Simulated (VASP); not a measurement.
# BaIrPt3 (Pm-3m) in VASP: a series of runs

The runs below take BaIrPt3 through single point, with r2SCAN.

All numbers are computed with VASP 6.6.1; they aren't measurements. Logs are shortened: lines on timing, memory, paths and dates and some standing lists are left out, and cuts for length are marked.

## (1) The crystal as given

Symmetry: Pm-3m, No. 221, cubic system. The conventional cell has a = 4.460 Å, b = 4.460 Å, c = 4.460 Å, α = 90.00°, β = 90.00°, γ = 90.00°. Around Ir (site symmetry m-3m) lie 6 Pt at 2.23 Å. Around Ba (site symmetry m-3m) lie 12 Pt at 3.15 Å. Pt (site symmetry 4/mmm) is surrounded by 2 Ir at 2.23 Å.

The cell was built by a generator and needn't be a form met in nature.

## (2) Single point, r2SCAN

The input, POSCAR:

```
BaIrPt3
1.0
    4.4603196800      0.0000000000      0.0000000000
    0.0000000000      4.4603196800      0.0000000000
    0.0000000000      0.0000000000      4.4603196800
Ir Ba Pt
1 1 3
Direct
    0.0000000000      0.0000000000      0.0000000000
    0.5000000000      0.5000000000      0.5000000000
    0.5000000000      0.0000000000      0.0000000000
    0.0000000000      0.5000000000      0.0000000000
    0.0000000000      0.0000000000      0.5000000000
```

The input, INCAR.step1:

```
ALGO     = Normal         # electronic algorithm
EDIFF    = 1E-4           # SCF threshold, eV
ENCUT    = 520            # plane-wave cutoff, eV
GGA      = PE             # functional
ISMEAR   = -1             # smearing method
LASPH    = True           # aspherical terms in the spheres
LCHARG   = False          # write CHGCAR
LREAL    = False          # projectors in reciprocal space
LWAVE    = True           # write WAVECAR
NBANDS   = 32             # bands
NELM     = 100            # most SCF steps
PREC     = Accurate       # precision mode
SIGMA    = 0.1            # smearing width, eV
```

The input, INCAR.step2:

```
ALGO     = Normal         # electronic algorithm
EDIFF    = 1E-6           # SCF threshold, eV
ENCUT    = 520            # plane-wave cutoff, eV
ISIF     = 2              # what is computed and relaxed
ISMEAR   = -1             # smearing method
ISTART   = 1            
LASPH    = True           # aspherical terms in the spheres
LCHARG   = False          # write CHGCAR
LMIXTAU  = True         
LREAL    = False          # projectors in reciprocal space
LWAVE    = False          # write WAVECAR
METAGGA  = R2SCAN         # meta-GGA
NBANDS   = 32             # bands
NELM     = 100            # most SCF steps
PREC     = Accurate       # precision mode
SIGMA    = 0.1            # smearing width, eV
```

The input, KPOINTS:

```
k-points
0
Gamma
  4 4 4
```

Potentials or basis: VASP PAW PBE potentials, release 64 (Ir, Ba_sv, Pt).

Started as:

```sh
cat potpaw_PBE.64/Ir/POTCAR potpaw_PBE.64/Ba_sv/POTCAR potpaw_PBE.64/Pt/POTCAR > POTCAR
cp INCAR.step1 INCAR
mpirun -np 1 vasp_std > vasp.out
cp INCAR.step2 INCAR
mpirun -np 1 vasp_std > vasp.out
```

OUTCAR:

```text
EDIFF = 1E-6
   ENCUT = 520
   ISIF = 2
   ISMEAR = -1
   ISTART = 1
   LASPH = True
   LREAL = False
   METAGGA = R2SCAN
   NELM = 100
   PREC = Accurate

 ion  position               nearest neighbor table
   1  0.000  0.000  0.000-   3 2.23   4 2.23   5 2.23   5 2.23   4 2.23   3 2.23   2 3.86   2 3.86
                             2 3.86   2 3.86   2 3.86   2 3.86   2 3.86   2 3.86
   2  0.500  0.500  0.500-   3 3.15   4 3.15   5 3.15   3 3.15   4 3.15   3 3.15   5 3.15   3 3.15
                             4 3.15   5 3.15   4 3.15   5 3.15   1 3.86   1 3.86   1 3.86   1 3.86
   3  0.500  0.000  0.000-   1 2.23   1 2.23   4 3.15   5 3.15   2 3.15   5 3.15   2 3.15   4 3.15
                             2 3.15   2 3.15   4 3.15   5 3.15   5 3.15   4 3.15
   4  0.000  0.500  0.000-   1 2.23   1 2.23   3 3.15   5 3.15   2 3.15   5 3.15   2 3.15   3 3.15
                             5 3.15   5 3.15   2 3.15   3 3.15   2 3.15   3 3.15
   5  0.000  0.000  0.500-   1 2.23   1 2.23   3 3.15   4 3.15   2 3.15   3 3.15   4 3.15   2 3.15
                             4 3.15   4 3.15   2 3.15   3 3.15   3 3.15   2 3.15

  LATTYP: Found a simple cubic cell.
 ALAT       =     4.4603196800

  Lattice vectors:

 A1 = (   4.4603196800,   0.0000000000,   0.0000000000)
 A2 = (   0.0000000000,   4.4603196800,   0.0000000000)
 A3 = (   0.0000000000,   0.0000000000,   4.4603196800)

Analysis of symmetry for initial positions (statically):
=====================================================================
 Subroutine PRICEL returns:
 Original cell was already a primitive cell.

 Routine SETGRP: Setting up the symmetry group for a
 simple cubic supercell.

 Subroutine GETGRP returns: Found 48 space group operations
 (whereof 48 operations were pure point group operations)
 out of a pool of 48 trial point group operations.

The static configuration has the point symmetry O_h .

Analysis of symmetry for dynamics (positions and initial velocities):
=====================================================================
 Subroutine PRICEL returns:
 Original cell was already a primitive cell.

 Routine SETGRP: Setting up the symmetry group for a
 simple cubic supercell.

 Subroutine GETGRP returns: Found 48 space group operations
 (whereof 48 operations were pure point group operations)
 out of a pool of 48 trial point group operations.

The dynamic configuration has the point symmetry O_h .

 Subroutine INISYM returns: Found 48 space group operations
 (whereof 48 operations are pure point group operations),
 and found     1 'primitive' translations

----------------------------------------------------------------------------------------

                                     Primitive cell

  volume of cell :      88.7356

  direct lattice vectors                    reciprocal lattice vectors
     4.460319680  0.000000000  0.000000000     0.224199177  0.000000000  0.000000000
     0.000000000  4.460319680  0.000000000     0.000000000  0.224199177  0.000000000
     0.000000000  0.000000000  4.460319680     0.000000000  0.000000000  0.224199177

  length of vectors
     4.460319680  4.460319680  4.460319680     0.224199177  0.224199177  0.224199177

  position of ions in fractional coordinates (direct lattice)
     0.000000000  0.000000000  0.000000000
     0.500000000  0.500000000  0.500000000
     0.500000000  0.000000000  0.000000000
     0.000000000  0.500000000  0.000000000
     0.000000000  0.000000000  0.500000000

  ion indices of the primitive-cell ions
   primitive index   ion index
                 1           1
                 2           2
                 3           3
                 4           4
                 5           5

----------------------------------------------------------------------------------------

 KPOINTS: k-points

Automatic generation of k-mesh.
 Grid dimensions read from file:
 generate k-points for:    4    4    4

 Generating k-lattice:

  Cartesian coordinates                     Fractional coordinates (reciprocal lattice)
     0.056049794  0.000000000  0.000000000     0.250000000  0.000000000  0.000000000
     0.000000000  0.056049794  0.000000000     0.000000000  0.250000000  0.000000000
     0.000000000  0.000000000  0.056049794     0.000000000  0.000000000  0.250000000

  Length of vectors
     0.056049794  0.056049794  0.056049794

  Shift w.r.t. Gamma in fractional coordinates (k-lattice)
     0.000000000  0.000000000  0.000000000

 Subroutine IBZKPT returns following result:
 ===========================================

 Found     10 irreducible k-points:

 Following reciprocal coordinates:
            Coordinates               Weight
  0.000000  0.000000  0.000000      1.000000
  0.250000  0.000000  0.000000      6.000000
  0.500000  0.000000  0.000000      3.000000
  0.250000  0.250000  0.000000     12.000000
  0.500000  0.250000  0.000000     12.000000
  0.500000  0.500000  0.000000      3.000000
  0.250000  0.250000  0.250000      8.000000
  0.500000  0.250000  0.250000     12.000000
  0.500000  0.500000  0.250000      6.000000
  0.500000  0.500000  0.500000      1.000000
   k-points           NKPTS =     10   k-points in BZ     NKDIM =     10   number of bands    NBANDS=     32
   number of dos      NEDOS =    301   number of ions     NIONS =      5
   total plane-waves  NPLWV =  46656
   dimension x,y,z NGX =    36 NGY =   36 NGZ =   36
   dimension x,y,z NGXF=    72 NGYF=   72 NGZF=   72
   ions per type =               1   1   3
   NGX,Y,Z   is equivalent  to a cutoff of  13.42, 13.42, 13.42 a.u.
   NGXF,Y,Z  is equivalent  to a cutoff of  26.84, 26.84, 26.84 a.u.
 SYSTEM =  unknown system
   PREC   = accura    normal or accurate (medium, high low for compatibility)
   ISTART =      1    job   : 0-new  1-cont  2-samecut
   ICHARG =      0    charge: 1-file 2-atom 10-const
   ISPIN  =      1    spin polarized calculation?
   LNONCOLLINEAR =      F non collinear calculations
   LSORBIT =      F    spin-orbit coupling
   LASPH  =      T    aspherical Exc in radial PAW
   ENCUT  =  520.0 eV  38.22 Ry    6.18 a.u.   8.29  8.29  8.29*2*pi/ulx,y,z
   NELM   =    100;   NELMIN=  2; NELMDL=  0     # of ELM steps
   EDIFF  = 0.1E-05   stopping-criterion for ELM
   LREAL  =      F    real-space projection
   EDIFFG = 0.1E-04   stopping-criterion for IOM
   NSW    =      0    number of steps for IOM
   IBRION =     -1    ionic relax: 0-MD 1-quasi-New 2-CG
   NFREE  =      0    steps in history (QN), initial steepest desc. (CG)
   ISIF   =      2    stress and relaxation
   ISYM   =      2    0-nonsym 1-usesym 2-fastsym
   POTIM  = 0.5000    time-step for ionic-motion
   TEBEG  =    0.0;   TEEND  =   0.0 temperature during run
   PSTRESS=    0.0 pullay stress
   NELECT =      49.0000    total number of electrons
   NUPDOWN=      -1.0000    fix difference up-down
   EMIN   =  10.00;   EMAX   =-10.00  energy-range for DOS
   EFERMI =   0.00;   METHOD = LEGACY
   ISMEAR =    -1;   SIGMA  =   0.10  broadening in eV -4-tet -1-fermi 0-gaus
   EFERMI_NEDOS =   21; number of points for ismear=-14 and -15
   IALGO  =     38    algorithm
   IMIX   =      4    mixing-type and parameters
     AMIX     =   0.40;   BMIX     =  1.00
     AMIX_MAG =   1.60;   BMIX_MAG =  1.00
  volume/ion in A,a.u.               =      17.75       119.76
  Fermi-wavevector in a.u.,A,eV,Ry     =   1.343097  2.538086 24.543697  1.803911
  Thomas-Fermi vector in A             =   2.471199
   LORBIT       =      0    0 simple, 1 ext, 2 COOP (PROOUT), +10 PAW based schemes
   METAGGA = R2SCAN    functional components
   LHFCALC =     F    Hartree Fock is set to
   AEXX    =    0.0000 exact exchange contribution
   IVDW    =     0    specifies the selected vdW correction
   LEPSILON=     F    determine dielectric tensor
   LRPA    =     F    only Hartree local field effects (RPA)
 non-spin polarized calculation
  energy-cutoff  :      520.00
  volume of cell :       88.74
 maximum number of plane-waves:      2440
 NGX is ok and might be reduce to    36
   NGX = 17   NGY = 17   NGZ = 17

 number of electron      49.0000001 magnetization

 Free energy of the ion-electron system (eV)
  ---------------------------------------------------
  ext. energy  EPLUGINS =         0.00000000
  ---------------------------------------------------
  free energy    TOTEN  =      -227.06587242 eV

  energy without entropy =     -226.89136223  energy(sigma->0) =     -226.97861732

 E-fermi :   9.0014     XC(G=0): -13.2053

 val. band max:        8.9910420878   @ k =   0.0000   0.0000   0.0000
 cond. band min:       9.0089889357   @ k =   0.5000   0.5000   0.2500
 fundamental gap:      0.0179468479
 Fermi energy:         9.0014023264

 k-point     1 :       0.0000    0.0000    0.0000
  band No.  band energies     occupation
      1     -18.8860      2.00000
      2      -3.8521      2.00000
      3      -3.8521      2.00000
      4      -3.8521      2.00000
      5      -1.4104      2.00000
      6      -0.6942      2.00000
[... 24 lines left out ...]
     31      16.2668      0.00000
     32      16.2668      0.00000

 k-point     2 :       0.2500    0.0000    0.0000
  band No.  band energies     occupation
      1     -18.8690      2.00000
      2      -4.2747      2.00000
      3      -3.9086      2.00000
      4      -3.9086      2.00000
      5      -0.9707      2.00000
      6      -0.6716      2.00000
[... 24 lines left out ...]
     31      15.2784      0.00000
     32      15.2784      0.00000
[... 243 lines left out ...]
     31      12.7095      0.00000
     32      15.5064      0.00000

 k-point    10 :       0.5000    0.5000    0.5000
  band No.  band energies     occupation
      1     -18.8256      2.00000
      2      -4.1433      2.00000
      3      -4.1433      2.00000
      4      -4.1433      2.00000
      5       2.2550      2.00000
      6       2.2550      2.00000
[... 24 lines left out ...]
     31      12.8455      0.00000
     32      16.3475      0.00000

------------------------ aborting loop because EDIFF is reached ----------------------------------------

  FORCE on cell =-STRESS in cart. coord.  units (eV):
  Direction    XX          YY          ZZ          XY          YZ          ZX
  --------------------------------------------------------------------------------------
  -------------------------------------------------------------------------------------
  Total       40.1995042     40.1995042     40.1995042      0.0000000      0.0000000     -0.0000000
  in kB      725.8273343    725.8273343    725.8273343      0.0000000      0.0000000     -0.0000000
  external PRESSURE =     725.8273343 kB  Pullay stress =       0.0000000 kB

 VOLUME and BASIS-vectors are now :
 -----------------------------------------------------------------------------
  energy-cutoff  :      520.00
  volume of cell :       88.74
      direct lattice vectors                 reciprocal lattice vectors
     4.460319680  0.000000000  0.000000000     0.224199177  0.000000000  0.000000000
     0.000000000  4.460319680  0.000000000     0.000000000  0.224199177  0.000000000
     0.000000000  0.000000000  4.460319680     0.000000000  0.000000000  0.224199177

 POSITION                                       TOTAL-FORCE (eV/Angst)
 -----------------------------------------------------------------------------------
      0.00000      0.00000      0.00000         0.000000      0.000000      0.000000
      2.23016      2.23016      2.23016         0.000000      0.000000      0.000000
      2.23016      0.00000      0.00000         0.000000      0.000000      0.000000
      0.00000      2.23016      0.00000         0.000000      0.000000      0.000000
      0.00000      0.00000      2.23016         0.000000      0.000000      0.000000
 -----------------------------------------------------------------------------------
    total drift:                                0.000000      0.000000     -0.000000

  FREE ENERGIE OF THE ION-ELECTRON SYSTEM (eV)
  ---------------------------------------------------
  free  energy   TOTEN  =      -227.0658724193 eV

  energy  without entropy=     -226.8913622283  energy(sigma->0) =     -226.97861732
```

Wall time 58 s (1 thread of Intel Xeon 6975P-C (Granite Rapids), shared host); peak memory 0.23 GiB.

What came out:

* Free energy: -227.0659 eV
* Pressure: 72.6 GPa
* Band gap on the k mesh: none (metal or under the smearing width)

Caveat: the pressure on the cell as given is tens of GPa; the PAW data sets were made with another functional, which shifts forces and pressure a little. The run has no spin-orbit coupling, so splittings on Ba, Ir, Pt are missing.

(Continued in part 2 of 2.)
